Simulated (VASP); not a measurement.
All values below come from PBE GGA, VASP's PBE PAW potentials (set 64) (plane waves; VASP).

VASP ran on this input.

**POSCAR**
```
CdI2
1
    4.2592720000     0.0000000000     0.0000000000
   -2.1296360000     3.6886380000     0.0000000000
    0.0000000000     0.0000000000    43.0670140000
Cd I
6 12
Direct
  0.3333330000   0.6666670000   0.2500000000
  0.6666670000   0.3333330000   0.7500000000
  0.0000000000   0.0000000000   0.4167000000
  0.0000000000   0.0000000000   0.5833000000
  0.0000000000   0.0000000000   0.0834000000
  0.0000000000   0.0000000000   0.9166000000
  0.6666670000   0.3333330000   0.3771000000
  0.3333330000   0.6666670000   0.6229000000
  0.3333330000   0.6666670000   0.1231000000
  0.6666670000   0.3333330000   0.8769000000
  0.3333330000   0.6666670000   0.9564000000
  0.6666670000   0.3333330000   0.0436000000
  0.6666670000   0.3333330000   0.5437000000
  0.3333330000   0.6666670000   0.4563000000
  0.3333330000   0.6666670000   0.7897000000
  0.6666670000   0.3333330000   0.2103000000
  0.0000000000   0.0000000000   0.7104000000
  0.0000000000   0.0000000000   0.2896000000
```

### INCAR
```
# general
SYSTEM  = CdI2
PREC    = Accurate
ENCUT   = 300   # plane-wave cut-off (eV)
LREAL   = Auto   # projection in real space or not
LASPH   = T

# electronic loop
EDIFF   = 1E-6
NELM    = 100   # most electronic steps
ALGO    = Normal   # blocked Davidson
LMAXMIX = 4

# smearing
ISMEAR  = -1   # Fermi-Dirac
SIGMA   = 0.05   # width (eV)

# functional
GGA     = PE   # PBE

# ions
ISIF    = 2   # forces and stress, cell fixed

# output
LWAVE   = F
LCHARG  = F
```

File KPOINTS:
```
Automatic
0
gamma
  3 3 1
0.5 0.5 0.5
```

POTCAR, in this order: Cd I (PBE.64 set). Program: vasp_std.

What VASP printed:

### OSZICAR
```
       N       E                     dE             d eps       ncg     rms          rms(c)
DAV:   1     0.828206942903E+03    0.82821E+03   -0.49697E+04   760   0.926E+02
DAV:   2     0.232330726101E+02   -0.80497E+03   -0.78679E+03   897   0.247E+02
DAV:   3    -0.339878877577E+02   -0.57221E+02   -0.56830E+02   832   0.661E+01
DAV:   4    -0.353405905638E+02   -0.13527E+01   -0.13507E+01   904   0.101E+01
DAV:   5    -0.353589540940E+02   -0.18364E-01   -0.18358E-01   864   0.133E+00    0.165E+01
DAV:   6    -0.335199182637E+02    0.18390E+01   -0.36257E+00   779   0.905E+00    0.140E+01
DAV:   7    -0.334854509568E+02    0.34467E-01   -0.28698E+00   792   0.498E+00    0.183E+00
DAV:   8    -0.333592170851E+02    0.12623E+00   -0.63349E-01   779   0.358E+00    0.218E+00
DAV:   9    -0.333598200032E+02   -0.60292E-03   -0.36665E-02   848   0.527E-01    0.129E+00
DAV:  10    -0.333591156622E+02    0.70434E-03   -0.50978E-03   819   0.272E-01    0.543E-01
DAV:  11    -0.333581522751E+02    0.96339E-03   -0.21081E-03   800   0.167E-01    0.219E-01
DAV:  12    -0.333581386496E+02    0.13626E-04   -0.67794E-04   832   0.764E-02    0.394E-02
DAV:  13    -0.333581424454E+02   -0.37958E-05   -0.20435E-05   864   0.158E-02    0.385E-02
DAV:  14    -0.333581422025E+02    0.24292E-06   -0.11436E-05   808   0.164E-02    0.263E-02
DAV:  15    -0.333581416600E+02    0.54254E-06   -0.84445E-07   480   0.360E-03
   1 F= -.33358142E+02 E0= -.33358142E+02  d E =-.158825E-09
```

### OUTCAR
```
------------------------ aborting loop because EDIFF is reached ----------------------------------------
  FORCE on cell =-STRESS in cart. coord.  units (eV):
  Direction    XX          YY          ZZ          XY          YZ          ZX
  --------------------------------------------------------------------------------------
  Total        5.1292901      5.1292908      5.6861075      0.0000000      0.0000000      0.0000000
  in kB       12.1456755     12.1456772     13.4641665      0.0000000      0.0000000      0.0000000
  external PRESSURE =      12.5851731 kB  Pullay stress =       0.0000000 kB
  volume of cell :      676.62
      direct lattice vectors                 reciprocal lattice vectors
     4.259272000  0.000000000  0.000000000     0.234781906  0.135551388  0.000000000
    -2.129636000  3.688638000  0.000000000     0.000000000  0.271102776  0.000000000
     0.000000000  0.000000000 43.067014000     0.000000000  0.000000000  0.023219627
  FREE ENERGIE OF THE ION-ELECTRON SYSTEM (eV)
  ---------------------------------------------------
  free  energy   TOTEN  =       -33.3581416600 eV

  energy  without entropy=      -33.3581416598  energy(sigma->0) =      -33.35814166
```
(Selected blocks of OUTCAR.)

### OUTCAR
```
 val. band max:        1.5465634064   @ k =  -0.1667   0.1667   0.5000

 cond. band min:       3.9043548380   @ k =   0.5000   0.5000   0.5000


 Fermi energy:         2.7019228209

 k-point     1 :       0.1667    0.1667    0.5000
  band No.  band energies     occupation
      1     -10.1383      2.00000
      2     -10.1261      2.00000
      3     -10.1041      2.00000
      4     -10.1013      2.00000
      5     -10.0741      2.00000
      6     -10.0603      2.00000
      7      -9.8776      2.00000
      8      -9.8681      2.00000
      9      -9.8355      2.00000
     10      -9.8343      2.00000
     11      -9.8099      2.00000
     12      -9.7965      2.00000
     13      -5.9363      2.00000
     14      -5.9350      2.00000
     15      -5.9282      2.00000
     16      -5.9282      2.00000
     17      -5.9156      2.00000
     18      -5.9143      2.00000
     19      -5.8528      2.00000
     20      -5.8488      2.00000
     21      -5.8432      2.00000
     22      -5.8430      2.00000
     23      -5.8331      2.00000
     24      -5.8289      2.00000
     25      -5.8011      2.00000
     26      -5.8003      2.00000
     27      -5.7939      2.00000
     28      -5.7939      2.00000
     29      -5.7823      2.00000
     30      -5.7815      2.00000
     31      -5.7675      2.00000
     32      -5.7636      2.00000
     33      -5.7580      2.00000
     34      -5.7575      2.00000
     35      -5.7537      2.00000
     36      -5.7536      2.00000
     37      -5.7485      2.00000
     38      -5.7473      2.00000
     39      -5.7469      2.00000
     40      -5.7437      2.00000
     41      -5.7355      2.00000
     42      -5.7353      2.00000
     43      -1.8809      2.00000
     44      -1.8648      2.00000
     45      -1.8583      2.00000
     46      -1.8553      2.00000
     47      -1.8490      2.00000
     48      -1.8294      2.00000
     49      -0.4853      2.00000
     50      -0.4784      2.00000
     51      -0.4684      2.00000
...
```

At this cut-off the stress carries a Pulay error, which pulls relaxed volumes low.  Unless said otherwise, spin-orbit coupling is left out, though it shifts the bands of the heavy elements here.

The structure comes from a computed database's CdI2 entry; how it stands against other phases isn't given here. The cell was not relaxed at this level. The k-mesh is coarse (spacing up to 0.57 per Å, 2π included), so the numbers may not be converged in it. The run is one of a series of settings (KPOINTS 3×3×1 Γ-centred mesh shifted by (0.5, 0.5, 0.5) against the base run), some of them coarse on purpose.
